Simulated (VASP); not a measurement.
Here is a VASP 6.6.1 calculation.

INCAR

```
ALGO = Normal
EDIFF = 1E-7
ENCUT = 520
GGA = PE
ISIF = 2
ISMEAR = -1
LASPH = True
LCHARG = False
LREAL = False
LWAVE = False
NBANDS = 22
NELM = 100
PREC = Accurate
SIGMA = 0.1
```

Contents of KPOINTS:

```
k-points
0
Gamma
  4 4 3
```

File POSCAR:

```
SrPCN2
1.0
    2.1303790000      3.7036300000     -0.0380060000
   -2.1844600000      3.7348530000      0.0339300000
   -2.2571280000      1.2523880000      5.4036230000
Sr N C P
1 2 1 1
Direct
    0.4675938470     -0.0178583391      0.5087398409
    0.0871811912      0.8137194174      0.2453239074
    1.0035629294      0.1516191256      0.7753492381
    0.9779071442      0.9405714088      0.0045080404
    0.3640643906      0.2842995689      0.8786790542
```

Potentials or basis: VASP PAW PBE potentials, release 64 (Sr_sv, N, C, P).

Command:

```bash
$ cat potpaw_PBE.64/Sr_sv/POTCAR potpaw_PBE.64/N/POTCAR potpaw_PBE.64/C/POTCAR potpaw_PBE.64/P/POTCAR > POTCAR
$ mpirun -np 1 vasp_std > vasp.out
```

Problem. What does it give for the band gap on the k mesh?

Solution. None (metal or under the smearing width).

Problem. What does it give for the pressure?

Solution. -5.9 GPa.

Problem. Predict the largest force.

Solution. 3.307 eV/Å.

Forces on the atoms (eV/Å):
```
Sr   0.705 -0.153 -1.110
N    0.522 -0.795 -3.167
N    0.174  0.999  2.097
C   -1.360  1.154  1.967
P   -0.042 -1.205  0.213
```

Caveat: the k mesh is coarse (spacing up to 0.47 Å⁻¹), so the values aren't converged.

The PBE single point behind this (5 atoms in its input) took 59 s on one MPI rank of Intel Xeon Platinum 8488C (Sapphire Rapids). The host was shared with other jobs.
